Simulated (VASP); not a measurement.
An input for the unnamed code (written as the equivalent of a VASP run, and not itself run):

Unnamed-code input:
```yaml
crystal:
  lattice:
    - [0.0000000, 3.2793500, 3.2793500]
    - [3.2793500, 0.0000000, 3.2793500]
    - [3.2793500, 3.2793500, 0.0000000]
  atoms:
    - { symbol: Ag, position: [0.0000000, 0.0000000, 0.0000000] }
    - { symbol: I, position: [0.2500000, 0.2500000, 0.2500000] }
kpoints:
  mp_grid: { grid: [6, 6, 6] }
hamiltonian:
  xc: r2scan
  pseudopotentials: { kind: paw }
scf:
  occupations: { method: gaussian, width: 0.05 }
  max_iter: 100
relax:
  max_steps: 60
  f_tol: 0.01
  cell: {}
output: { forces: true, stress: true, eigenvalues: true }
```

Write the VASP files for the same calculation (r2SCAN).

This is not unique; one that fits is 
**KPOINTS**
```
Automatic mesh
0
Gamma
6 6 6
0 0 0
```

POSCAR:
```
AgI
1.0
  0.0000000000   3.2793500000   3.2793500000
  3.2793500000   0.0000000000   3.2793500000
  3.2793500000   3.2793500000   0.0000000000
Ag I
1 1
Cartesian
  0.0000000000   0.0000000000   0.0000000000
  1.6396750000   1.6396750000   1.6396750000
```

INCAR:
```
SYSTEM = AgI
PREC = Accurate; ENCUT = 400; LREAL = .FALSE.
LASPH = .TRUE.
EDIFF = 1E-6; NELM = 100; ALGO = Normal
LMAXMIX = 4; LMIXTAU = .TRUE.
ISMEAR = 0; SIGMA = 0.05
METAGGA = R2SCAN
IBRION = 2; NSW = 60; ISIF = 3
EDIFFG = -0.01
LWAVE = .FALSE.; LCHARG = .FALSE.
```

POTCAR, in this order: Ag I (PBE.64 set). Program: vasp_std.

The two are equivalent in intent, not identical: each code has its own PAW files, so the cut-off isn't converted (ENCUT is set for VASP's; basis.ecutwfc is left out, and the unnamed code then takes the one that its files recommend); the unnamed code stops its SCF on the density residual and VASP on the energy change (EDIFF).

The structure was generated: AgI was put into the zinc blende type (F-43m), which need not be its known phase. This run relaxes it. Symmetry was kept, so distortions that lower it aren't found.
